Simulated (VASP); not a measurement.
All values below come from PBE GGA, VASP's PBE PAW potentials (set 64) (plane waves; VASP).

Input for VASP

**KPOINTS**
```
K-points
0
G
6 6 3
```

File POSCAR:
```
PbI2
1.0
  2.3832066350  -4.1278351506   0.0000000000
  2.3832066350   4.1278351506   0.0000000000
  0.0000000000   0.0000000000   7.7213822855
Pb I
1 2
Cartesian
  2.3832066350  -4.1278351506   0.0000000000
  2.3832066350   1.3759478021   1.8974204345
  2.3832066350  -1.3759478021   5.8239618510
```

INCAR:
```
ALGO=Normal
EDIFF=1E-7
EDIFFG=-0.01
ENCUT=520
GGA=PE
IBRION=2
ISIF=4
ISMEAR=0
LASPH=T
LCHARG=F
LMAXMIX=4
LREAL=F
LWAVE=F
NELM=100
NSW=30
PREC=Accurate
SIGMA=0.05
SYSTEM=PbI2
```

POTCAR, in this order: Pb_d I (PBE.64 set). Program: vasp_std.

Output of the run:

**OSZICAR**
```
       N       E                     dE             d eps       ncg     rms          rms(c)
DAV:   1     0.228954981276E+03    0.22895E+03   -0.11522E+04   620   0.130E+03
DAV:   2     0.119176127019E+02   -0.21704E+03   -0.21248E+03   746   0.312E+02
DAV:   3    -0.824461862716E+01   -0.20162E+02   -0.19926E+02   806   0.102E+02
DAV:   4    -0.887407793721E+01   -0.62946E+00   -0.62904E+00   814   0.242E+01
DAV:   5    -0.888332646099E+01   -0.92485E-02   -0.92478E-02   776   0.256E+00    0.294E+00
DAV:   6    -0.859769381123E+01    0.28563E+00   -0.72467E-01   742   0.555E+00    0.199E+00
DAV:   7    -0.858581726684E+01    0.11877E-01   -0.24341E-01   712   0.242E+00    0.111E+00
DAV:   8    -0.858993573120E+01   -0.41185E-02   -0.31225E-02   636   0.164E+00    0.225E-01
DAV:   9    -0.858960826390E+01    0.32747E-03   -0.71758E-03   662   0.613E-01    0.938E-02
DAV:  10    -0.858977015935E+01   -0.16190E-03   -0.74425E-04   658   0.212E-01    0.367E-02
DAV:  11    -0.858981491619E+01   -0.44757E-04   -0.10348E-04   648   0.624E-02    0.164E-02
DAV:  12    -0.858981480336E+01    0.11284E-06   -0.17417E-05   784   0.245E-02    0.619E-03
DAV:  13    -0.858981536732E+01   -0.56396E-06   -0.25327E-06   630   0.924E-03    0.626E-03
DAV:  14    -0.858981533489E+01    0.32426E-07   -0.35671E-07   650   0.371E-03
   1 F= -.85898153E+01 E0= -.85898153E+01  d E =-.858982E+01
       N       E                     dE             d eps       ncg     rms          rms(c)
DAV:   1    -0.859544843710E+01   -0.56331E-02   -0.28177E-01   620   0.249E+00    0.211E-01
DAV:   2    -0.859631960459E+01   -0.87117E-03   -0.11391E-02   636   0.716E-01    0.721E-02
DAV:   3    -0.859625609212E+01    0.63512E-04   -0.28789E-04   722   0.150E-01    0.547E-02
DAV:   4    -0.859621747577E+01    0.38616E-04   -0.93796E-05   802   0.944E-02    0.228E-02
DAV:   5    -0.859621791182E+01   -0.43606E-06   -0.21565E-05   728   0.363E-02    0.546E-03
DAV:   6    -0.859621808305E+01   -0.17123E-06   -0.12498E-06   778   0.916E-03    0.461E-03
DAV:   7    -0.859621825430E+01   -0.17125E-06   -0.17775E-07   454   0.343E-03    0.131E-03
DAV:   8    -0.859621830910E+01   -0.54801E-07   -0.75398E-08   372   0.311E-03
   2 F= -.85962183E+01 E0= -.85962183E+01  d E =-.640297E-02
       N       E                     dE             d eps       ncg     rms          rms(c)
DAV:   1    -0.860319764965E+01   -0.69794E-02   -0.25312E+00   612   0.748E+00    0.653E-01
DAV:   2    -0.861123227920E+01   -0.80346E-02   -0.10430E-01   636   0.207E+00    0.216E-01
DAV:   3    -0.861066443633E+01    0.56784E-03   -0.25606E-03   738   0.428E-01    0.163E-01
DAV:   4    -0.861028349328E+01    0.38094E-03   -0.87904E-04   776   0.268E-01    0.667E-02
DAV:   5    -0.861028293639E+01    0.55689E-06   -0.19329E-04   646   0.109E-01    0.159E-02
DAV:   6    -0.861028377798E+01   -0.84160E-06   -0.12734E-05   824   0.307E-02    0.128E-02
DAV:   7    -0.861028481704E+01   -0.10391E-05   -0.18632E-06   620   0.951E-03    0.367E-03
DAV:   8    -0.861028534473E+01   -0.52769E-06   -0.57018E-07   536   0.610E-03    0.112E-03
DAV:   9    -0.861028541177E+01   -0.67049E-07   -0.41179E-07   488   0.370E-03
   3 F= -.86102854E+01 E0= -.86102854E+01  d E =-.204701E-01
       N       E                     dE             d eps       ncg     rms          rms(c)
DAV:   1    -0.858333823178E+01    0.26947E-01   -0.10083E+01   612   0.150E+01    0.142E+00
DAV:   2    -0.861772791642E+01   -0.34390E-01   -0.43849E-01   630   0.415E+00    0.441E-01
DAV:   3    -0.861549810401E+01    0.22298E-02   -0.10379E-02   738   0.839E-01    0.336E-01
DAV:   4    -0.861381304654E+01    0.16851E-02   -0.37356E-03   794   0.510E-01    0.137E-01
DAV:   5    -0.861380208103E+01    0.10966E-04   -0.80987E-04   680   0.223E-01    0.343E-02
DAV:   6    -0.861380323190E+01   -0.11509E-05   -0.53874E-05   816   0.633E-02    0.237E-02
DAV:   7    -0.861380742527E+01   -0.41934E-05   -0.96266E-06   638   0.214E-02    0.779E-03
DAV:   8    -0.861381001744E+01   -0.25922E-05   -0.36473E-06   634   0.168E-02    0.356E-03
DAV:   9    -0.861381004232E+01   -0.24874E-07   -0.15959E-06   632   0.777E-03    0.157E-03
DAV:  10    -0.861381006439E+01   -0.22071E-07   -0.18771E-07   524   0.391E-03
   4 F= -.86138101E+01 E0= -.86138101E+01  d E =-.239947E-01
       N       E                     dE             d eps       ncg     rms          rms(c)
DAV:   1    -0.861183723240E+01    0.19728E-02   -0.16551E+00   612   0.608E+00    0.513E-01
DAV:   2    -0.861715505990E+01   -0.53178E-02   -0.68262E-02   650   0.169E+00    0.176E-01
DAV:   3    -0.861672543071E+01    0.42963E-03   -0.17113E-03   734   0.330E-01    0.136E-01
DAV:   4    -0.861648091137E+01    0.24452E-03   -0.60435E-04   720   0.179E-01    0.578E-02
DAV:   5    -0.861647302585E+01    0.78855E-05   -0.12051E-04   660   0.804E-02    0.162E-02
DAV:   6    -0.861647279803E+01    0.22782E-06   -0.73293E-06   804   0.244E-02    0.137E-02
DAV:   7    -0.861647298820E+01   -0.19017E-06   -0.15651E-06   632   0.893E-03    0.241E-03
DAV:   8    -0.861647314676E+01   -0.15856E-06   -0.41386E-07   662   0.414E-03    0.177E-03
DAV:   9    -0.861647318169E+01   -0.34933E-07   -0.71942E-08   364   0.190E-03
   5 F= -.86164732E+01 E0= -.86164732E+01  d E =-.266578E-01
       N       E                     dE             d eps       ncg     rms          rms(c)
DAV:   1    -0.863121024985E+01   -0.14737E-01   -0.80779E-01   614   0.659E+00    0.617E-01
DAV:   2    -0.862361071814E+01    0.75995E-02   -0.28560E-02   686   0.151E+00    0.334E-01
DAV:   3    -0.861936250245E+01    0.42482E-02   -0.58166E-03   686   0.596E-01    0.160E-01
DAV:   4    -0.861878092862E+01    0.58157E-03   -0.15014E-03   846   0.412E-01    0.286E-02
DAV:   5    -0.861880132906E+01   -0.20400E-04   -0.15413E-04   778   0.104E-01    0.229E-02
DAV:   6    -0.861881067416E+01   -0.93451E-05   -0.10030E-05   630   0.247E-02    0.669E-03
DAV:   7    -0.861881471435E+01   -0.40402E-05   -0.39102E-06   654   0.162E-02    0.371E-03
DAV:   8    -0.861881528466E+01   -0.57030E-06   -0.12908E-06   638   0.758E-03    0.107E-03
DAV:   9    -0.861881530813E+01   -0.23476E-07   -0.14153E-07   518   0.430E-03
   6 F= -.86188153E+01 E0= -.86188153E+01  d E =-.234213E-02
       N       E                     dE             d eps       ncg     rms          rms(c)
DAV:   1    -0.870555025086E+01   -0.86735E-01   -0.54448E+00   614   0.169E+01    0.162E+00
DAV:   2    -0.865404066553E+01    0.51510E-01   -0.19577E-01   678   0.390E+00    0.870E-01
DAV:   3    -0.862573748276E+01    0.28303E-01   -0.37456E-02   698   0.129E+00    0.428E-01
DAV:   4    -0.862112567498E+01    0.46118E-02   -0.10857E-02   836   0.798E-01    0.710E-02
DAV:   5    -0.862126002128E+01   -0.13435E-03   -0.82973E-04   694   0.257E-01    0.601E-02
DAV:   6    -0.862133358457E+01   -0.73563E-04   -0.91177E-05   632   0.695E-02    0.174E-02
DAV:   7    -0.862136068301E+01   -0.27098E-04   -0.26865E-05   650   0.506E-02    0.901E-03
DAV:   8    -0.862136511768E+01   -0.44347E-05   -0.11708E-05   640   0.225E-02    0.296E-03
DAV:   9    -0.862136522650E+01   -0.10882E-06   -0.76678E-07   738   0.990E-03    0.131E-03
DAV:  10    -0.862136523819E+01   -0.11688E-07   -0.13489E-07   446   0.320E-03
   7 F= -.86213652E+01 E0= -.86213652E+01  d E =-.489206E-02
```

File OUTCAR:
```
------------------------ aborting loop because EDIFF is reached ----------------------------------------
  FORCE on cell =-STRESS in cart. coord.  units (eV):
  Direction    XX          YY          ZZ          XY          YZ          ZX
  --------------------------------------------------------------------------------------
  Total       -0.0216597     -0.0216597     -0.0207707      0.0000000     -0.0000000     -0.0000000
  in kB       -0.2284300     -0.2284300     -0.2190549      0.0000000     -0.0000000     -0.0000000
  external PRESSURE =      -0.2253049 kB  Pullay stress =       0.0000000 kB
  volume of cell :      151.92
      direct lattice vectors                 reciprocal lattice vectors
     2.338593461 -4.050562799  0.000000000     0.213803728 -0.123439637 -0.000000000
     2.338593461  4.050562799 -0.000000000     0.213803728  0.123439637  0.000000000
     0.000000000 -0.000000000  8.018792924    -0.000000000  0.000000000  0.124707049
  FREE ENERGIE OF THE ION-ELECTRON SYSTEM (eV)
  ---------------------------------------------------
  free  energy   TOTEN  =        -8.6213652382 eV

  energy  without entropy=       -8.6213652382  energy(sigma->0) =       -8.62136524

 reached required accuracy - stopping structural energy minimisation
```
(Selected blocks of OUTCAR.)

CONTCAR:
```
PbI2
   1.00000000000000
     2.3385934607113552   -4.0505627990870181    0.0000000000000000
     2.3385934607113552    4.0505627990870181   -0.0000000000000000
     0.0000000000000000   -0.0000000000000001    8.0187929236088440
  Pb              I
     1     2
Direct
     0.0000000000000000    0.0000000000000000    0.0000000000000000
     0.3333330000000032    0.6666669999999968    0.2315398243662353
     0.6666669999999968    0.3333330000000032    0.7684601756337647
```

Without a dispersion term in the relaxation, distances and binding between the weakly bound layers, chains or molecules are unreliable, and so is what depends on them.

The compound is PbI2 in the 1T layered structure. This cell is one point of a volume scan, at 1.06 of the reference volume. Symmetry was kept, so distortions that lower it aren't found.
